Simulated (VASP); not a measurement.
# CaZn2Sb2 (P1) in VASP: single point with r2SCAN

Aim: the single point of CaZn2Sb2 with r2SCAN.

All numbers are computed with VASP 6.6.1; they aren't measurements. Logs are shortened: lines on timing, memory, paths and dates and some standing lists are left out, and cuts for length are marked.

**1. The cell of the first run**

The typed cell holds 10 atoms: a = 7.540 Å, b = 4.175 Å, c = 7.354 Å, α = 89.37°, β = 87.46°, γ = 90.28°.

**2. Single point, r2SCAN**

File POSCAR:

```
CaZn2Sb2
1.0
    6.5377945000      3.7531558500      0.1678700400
   -2.0966265600      3.6100223000      0.0236762400
    0.1211745100      0.1159079500      7.3525627800
Zn Ca Sb
4 2 4
Direct
    0.1577590000      0.5431080000      0.6291540000
    0.6518190000      0.9973950000      0.6367430000
    0.3260430000      0.0251300000      0.3565060000
    0.8295940000      0.4891490000      0.3728050000
    0.9809990000      0.9836860000      0.0054610000
    0.5060450000      0.4934270000      0.0233030000
    0.1870010000      0.5662370000      0.2423480000
    0.6659460000      0.9378060000      0.2559470000
    0.3413780000      0.9710730000      0.7719840000
    0.8306110000      0.4718700000      0.7520200000
```

File INCAR.step1:

```
SYSTEM = CaZn2Sb2
PREC     = Accurate       ! precision mode
ENCUT    = 520            ! plane-wave cutoff, eV
ISMEAR   = -1             ! smearing method
SIGMA    = 0.1            ! smearing width, eV
LREAL    = .False.        ! projectors in reciprocal space
LASPH    = .True.         ! aspherical terms in the spheres
NELM     = 100            ! most SCF steps
NBANDS   = 55             ! bands
GGA      = PE             ! functional
ALGO     = Normal         ! electronic algorithm
EDIFF    = 1E-4           ! SCF threshold, eV
LWAVE    = .True.         ! write WAVECAR
LCHARG   = .False.        ! write CHGCAR
```

File INCAR.step2:

```
SYSTEM = CaZn2Sb2
PREC     = Accurate       ! precision mode
ENCUT    = 520            ! plane-wave cutoff, eV
EDIFF    = 1E-6           ! SCF threshold, eV
ISMEAR   = -1             ! smearing method
SIGMA    = 0.1            ! smearing width, eV
LREAL    = .False.        ! projectors in reciprocal space
LASPH    = .True.         ! aspherical terms in the spheres
NELM     = 100            ! most SCF steps
ALGO     = Normal         ! electronic algorithm
ISIF     = 2              ! what is computed and relaxed
LWAVE    = .False.        ! write WAVECAR
LCHARG   = .False.        ! write CHGCAR
METAGGA  = R2SCAN         ! meta-GGA
LMIXTAU  = .True.       
NBANDS   = 55             ! bands
ISTART   = 1
```

File KPOINTS:

```
regular mesh
0
Gamma
  3 4 3
  0 0 0
```

Potentials or basis: VASP PAW PBE potentials, release 64 (Zn, Ca_sv, Sb).

Started as:

```bash
$ cat potpaw_PBE.64/Zn/POTCAR potpaw_PBE.64/Ca_sv/POTCAR potpaw_PBE.64/Sb/POTCAR > POTCAR
$ cp INCAR.step1 INCAR
$ mpirun -np 1 vasp_std > vasp.out
$ cp INCAR.step2 INCAR
$ mpirun -np 1 vasp_std > vasp.out
```

OUTCAR:

```text
SYSTEM = CaZn2Sb2
   PREC = Accurate
   ENCUT = 520
   EDIFF = 1E-6
   ISMEAR = -1
   LREAL = .False.
   LASPH = .True.
   NELM = 100
   ISIF = 2
   METAGGA = R2SCAN
   ISTART = 1

 ion  position               nearest neighbor table
   1  0.158  0.543  0.629-   9 2.52  10 2.60   7 2.84   9 2.97
   2  0.652  0.997  0.637-   9 2.50  10 2.56  10 2.73   8 2.81
   3  0.326  0.025  0.357-   7 2.36   7 2.64   8 2.66   9 3.07
   4  0.830  0.489  0.373-   8 2.42   8 2.77  10 2.79   7 2.84
   5  0.981  0.984  0.005-   8 2.95   7 2.95  10 3.01  10 3.09   9 3.15   7 3.41
   6  0.506  0.493  0.023-   8 2.84   7 2.85   9 3.01  10 3.09   8 3.14   9 3.16
   7  0.187  0.566  0.242-   3 2.36   3 2.64   4 2.84   1 2.84   6 2.85   5 2.95   5 3.41
   8  0.666  0.938  0.256-   4 2.42   3 2.66   4 2.77   2 2.81   6 2.84   5 2.95   6 3.14
   9  0.341  0.971  0.772-   2 2.50   1 2.52   1 2.97   6 3.01   3 3.07   5 3.15   6 3.16
  10  0.831  0.472  0.752-   2 2.56   1 2.60   2 2.73   4 2.79   5 3.01   6 3.09   5 3.09

  LATTYP: Found a triclinic cell.
 ALAT       =     7.3544746480
 B/A-ratio  =     1.4636286806
 C/A-ratio  =     0.5676496831
 COS(alpha) =     0.0040965443
 COS(beta)  =     0.0110233974
 COS(gamma) =     0.7143267363

  Lattice vectors:

 A1 = (   0.1211745100,   0.1159079500,   7.3525627800)
 A2 = (   6.6589690100,   3.8690638000,   7.5204328200)
 A3 = (  -2.0966265600,   3.6100223000,   0.0236762400)

Analysis of symmetry for initial positions (statically):
=====================================================================
 Subroutine PRICEL returns:
 Original cell was already a primitive cell.

 Routine SETGRP: Setting up the symmetry group for a
 triclinic supercell.

 Subroutine GETGRP returns: Found  1 space group operations
 (whereof  1 operations were pure point group operations)
 out of a pool of  2 trial point group operations.

The static configuration has the point symmetry C_1 .

Analysis of symmetry for dynamics (positions and initial velocities):
=====================================================================
 Subroutine PRICEL returns:
 Original cell was already a primitive cell.

 Routine SETGRP: Setting up the symmetry group for a
 triclinic supercell.

 Subroutine GETGRP returns: Found  1 space group operations
 (whereof  1 operations were pure point group operations)
 out of a pool of  2 trial point group operations.

The dynamic configuration has the point symmetry C_1 .

 Subroutine INISYM returns: Found  1 space group operations
 (whereof  1 operations are pure point group operations),
 and found     1 'primitive' translations

----------------------------------------------------------------------------------------

                                     Primitive cell

  volume of cell :     231.2678

  direct lattice vectors                    reciprocal lattice vectors
     6.537794500  3.753155850  0.167870040     0.114759478  0.066669237 -0.002942296
    -2.096626560  3.610022300  0.023676240    -0.119237772  0.207764351 -0.001310150
     0.121174510  0.115907950  7.352562780    -0.002236169 -0.002191188  0.136078395

  length of vectors
     7.540365781  4.174765203  7.354474648     0.132752334  0.239552475  0.136114405

  position of ions in fractional coordinates (direct lattice)
     0.157759000  0.543108000  0.629154000
     0.651819000  0.997395000  0.636743000
     0.326043000  0.025130000  0.356506000
     0.829594000  0.489149000  0.372805000
     0.980999000  0.983686000  0.005461000
     0.506045000  0.493427000  0.023303000
     0.187001000  0.566237000  0.242348000
     0.665946000  0.937806000  0.255947000
     0.341378000  0.971073000  0.771984000
     0.830611000  0.471870000  0.752020000

  ion indices of the primitive-cell ions
   primitive index   ion index
                 1           1
                 2           2
                 3           3
                 4           4
                 5           5
                 6           6
                 7           7
                 8           8
                 9           9
                10          10

----------------------------------------------------------------------------------------

 KPOINTS: regular mesh

Automatic generation of k-mesh.
 Grid dimensions read from file:
 generate k-points for:    3    4    3

 Generating k-lattice:

  Cartesian coordinates                     Fractional coordinates (reciprocal lattice)
     0.038253159  0.022223079 -0.000980765     0.333333333 -0.000000000  0.000000000
    -0.029809443  0.051941088 -0.000327538     0.000000000  0.250000000  0.000000000
    -0.000745390 -0.000730396  0.045359465    -0.000000000  0.000000000  0.333333333

  Length of vectors
     0.044250778  0.059888119  0.045371468

  Shift w.r.t. Gamma in fractional coordinates (k-lattice)
     0.000000000  0.000000000  0.000000000

 Subroutine IBZKPT returns following result:
 ===========================================

 Found     19 irreducible k-points:

 Following reciprocal coordinates:
            Coordinates               Weight
  0.000000  0.000000  0.000000      1.000000
  0.333333  0.000000  0.000000      2.000000
 -0.000000  0.250000  0.000000      2.000000
  0.333333  0.250000  0.000000      2.000000
 -0.333333  0.250000  0.000000      2.000000
 -0.000000  0.500000  0.000000      1.000000
[... 11 lines left out ...]
  0.333333 -0.250000  0.333333      2.000000
 -0.333333 -0.250000  0.333333      2.000000
   k-points           NKPTS =     19   k-points in BZ     NKDIM =     19   number of bands    NBANDS=     55
   number of dos      NEDOS =    301   number of ions     NIONS =     10
   total plane-waves  NPLWV = 100352
   dimension x,y,z NGX =    56 NGY =   32 NGZ =   56
   dimension x,y,z NGXF=   112 NGYF=   64 NGZF=  112
   ions per type =               4   2   4
   NGX,Y,Z   is equivalent  to a cutoff of  12.35, 12.74, 12.66 a.u.
   NGXF,Y,Z  is equivalent  to a cutoff of  24.69, 25.49, 25.32 a.u.
 SYSTEM =  CaZn2Sb2
   PREC   = accura    normal or accurate (medium, high low for compatibility)
   ISTART =      1    job   : 0-new  1-cont  2-samecut
   ICHARG =      0    charge: 1-file 2-atom 10-const
   ISPIN  =      1    spin polarized calculation?
   LNONCOLLINEAR =      F non collinear calculations
   LSORBIT =      F    spin-orbit coupling
   LASPH  =      T    aspherical Exc in radial PAW
   ENCUT  =  520.0 eV  38.22 Ry    6.18 a.u.  14.02  7.76 13.67*2*pi/ulx,y,z
   NELM   =    100;   NELMIN=  2; NELMDL=  0     # of ELM steps
   EDIFF  = 0.1E-05   stopping-criterion for ELM
   LREAL  =      F    real-space projection
   EDIFFG = 0.1E-04   stopping-criterion for IOM
   NSW    =      0    number of steps for IOM
   IBRION =     -1    ionic relax: 0-MD 1-quasi-New 2-CG
   NFREE  =      0    steps in history (QN), initial steepest desc. (CG)
   ISIF   =      2    stress and relaxation
   ISYM   =      2    0-nonsym 1-usesym 2-fastsym
   POTIM  = 0.5000    time-step for ionic-motion
   TEBEG  =    0.0;   TEEND  =   0.0 temperature during run
   PSTRESS=    0.0 pullay stress
   NELECT =      88.0000    total number of electrons
   NUPDOWN=      -1.0000    fix difference up-down
   EMIN   =  10.00;   EMAX   =-10.00  energy-range for DOS
   EFERMI =   0.00;   METHOD = LEGACY
   ISMEAR =    -1;   SIGMA  =   0.10  broadening in eV -4-tet -1-fermi 0-gaus
   EFERMI_NEDOS =   21; number of points for ismear=-14 and -15
   IALGO  =     38    algorithm
   IMIX   =      4    mixing-type and parameters
     AMIX     =   0.40;   BMIX     =  1.00
     AMIX_MAG =   1.60;   BMIX_MAG =  1.00
  volume/ion in A,a.u.               =      23.13       156.07
  Fermi-wavevector in a.u.,A,eV,Ry     =   1.186308  2.241796 19.147831  1.407326
  Thomas-Fermi vector in A             =   2.322483
   LORBIT       =      0    0 simple, 1 ext, 2 COOP (PROOUT), +10 PAW based schemes
   METAGGA = R2SCAN    functional components
   LHFCALC =     F    Hartree Fock is set to
   AEXX    =    0.0000 exact exchange contribution
   IVDW    =     0    specifies the selected vdW correction
   LEPSILON=     F    determine dielectric tensor
   LRPA    =     F    only Hartree local field effects (RPA)
 non-spin polarized calculation
  energy-cutoff  :      520.00
  volume of cell :      231.27
 maximum number of plane-waves:      6249
   NGX = 29   NGY = 15   NGZ = 27

 number of electron      88.0000021 magnetization

 Free energy of the ion-electron system (eV)
  ---------------------------------------------------
  ext. energy  EPLUGINS =         0.00000000
  ---------------------------------------------------
  free energy    TOTEN  =      -156.04419985 eV

  energy without entropy =     -156.03353812  energy(sigma->0) =     -156.03886899

 E-fermi :   5.7992     XC(G=0): -10.5465

 val. band max:        5.6018420372   @ k =   0.0000   0.0000   0.0000
 cond. band min:       6.0578678232   @ k =   0.3333   0.5000   0.0000
 fundamental gap:      0.4560257860
 Fermi energy:         5.7991870665

 k-point     1 :       0.0000    0.0000    0.0000
  band No.  band energies     occupation
      1     -37.6657      2.00000
      2     -37.4276      2.00000
      3     -17.8891      2.00000
      4     -17.8562      2.00000
      5     -17.8291      2.00000
      6     -17.6867      2.00000
[... 47 lines left out ...]
     54       8.8300      0.00000
     55       9.1718      0.00000

 k-point     2 :       0.3333    0.0000    0.0000
  band No.  band energies     occupation
      1     -37.6657      2.00000
      2     -37.4276      2.00000
      3     -17.8881      2.00000
      4     -17.8526      2.00000
      5     -17.8290      2.00000
      6     -17.6873      2.00000
[... 47 lines left out ...]
     54       8.9988      0.00000
     55       9.1568      0.00000
[... 926 lines left out ...]
     54       9.3210      0.00000
     55       9.4055      0.00000

 k-point    19 :      -0.3333   -0.2500    0.3333
  band No.  band energies     occupation
      1     -37.6645      2.00000
      2     -37.4263      2.00000
      3     -17.8830      2.00000
      4     -17.8564      2.00000
      5     -17.8495      2.00000
      6     -17.6863      2.00000
[... 47 lines left out ...]
     54       9.4004      0.00000
     55       9.5345      0.00000

------------------------ aborting loop because EDIFF is reached ----------------------------------------

  FORCE on cell =-STRESS in cart. coord.  units (eV):
  Direction    XX          YY          ZZ          XY          YZ          ZX
  --------------------------------------------------------------------------------------
  -------------------------------------------------------------------------------------
  Total       12.4380049     16.8235651      6.0330275     -1.4106451      0.6124624     -0.8760781
  in kB       86.1680272    116.5503169     41.7956157     -9.7726688      4.2430176     -6.0692949
  external PRESSURE =      81.5046533 kB  Pullay stress =       0.0000000 kB

 VOLUME and BASIS-vectors are now :
 -----------------------------------------------------------------------------
  energy-cutoff  :      520.00
  volume of cell :      231.27
      direct lattice vectors                 reciprocal lattice vectors
     6.537794500  3.753155850  0.167870040     0.114759478  0.066669237 -0.002942296
    -2.096626560  3.610022300  0.023676240    -0.119237772  0.207764351 -0.001310150
     0.121174510  0.115907950  7.352562780    -0.002236169 -0.002191188  0.136078395

 POSITION                                       TOTAL-FORCE (eV/Angst)
 -----------------------------------------------------------------------------------
     -0.03106      2.62565      4.66524         0.624513     -0.658363     -0.187127
      2.24745      6.12080      4.81473         0.613449     -0.167058     -0.305728
      2.12211      1.35573      2.67656        -0.059983      1.867091      1.295308
      4.44333      4.92265      2.89192         1.475520     -0.703485      0.484462
      4.35181      7.23360      0.22812         0.317044      0.626166     -0.447370
      2.27671      3.68325      0.26797         0.697105     -0.677995     -1.150560
      0.06475      2.77406      1.82668        -0.660585     -3.270984      0.676724
      2.41860      5.91457      2.01586        -1.439553      1.847106      0.797923
      0.28943      4.87632      5.75636        -1.331755      0.533726     -0.607040
      4.53215      4.90804      5.67988        -0.235755      0.603796     -0.556591
 -----------------------------------------------------------------------------------
    total drift:                               -0.005530     -0.016532     -0.007931

  FREE ENERGIE OF THE ION-ELECTRON SYSTEM (eV)
  ---------------------------------------------------
  free  energy   TOTEN  =      -156.0441998520 eV

  energy  without entropy=     -156.0335381215  energy(sigma->0) =     -156.03886899
```

Run time: 15 min. Hardware: 1 thread of Intel Xeon Platinum 8259CL at 2.50GHz (Skylake/Cascade Lake), shared host; peak memory 0.46 GiB.

Results:

| Item | Value |
| --- | --- |
| Free energy | -156.0442 eV |
| Pressure | 8.2 GPa |
| Largest force | 3.405 eV/Å |
| Band gap on the k mesh | 0.46 eV (least direct gap 0.76 eV) |

Forces on the atoms (eV/Å):
```
Zn   0.625 -0.658 -0.187
Zn   0.613 -0.167 -0.306
Zn  -0.060  1.867  1.295
Zn   1.476 -0.703  0.484
Ca   0.317  0.626 -0.447
Ca   0.697 -0.678 -1.151
Sb  -0.661 -3.271  0.677
Sb  -1.440  1.847  0.798
Sb  -1.332  0.534 -0.607
Sb  -0.236  0.604 -0.557
```

Stress tensor (GPa, compression positive):
```
 8.62 -0.98 -0.61
-0.98 11.66  0.42
-0.61  0.42  4.18
```

Caveat: the stress differs along the axes, from 4 to 12 GPa; semilocal functionals underestimate gaps, and a narrow one can read as zero; the PAW data sets were made with another functional, which shifts forces and pressure a little; spin-orbit coupling is left out, which moves the levels of the heavy elements. A k mesh can miss the band edges.
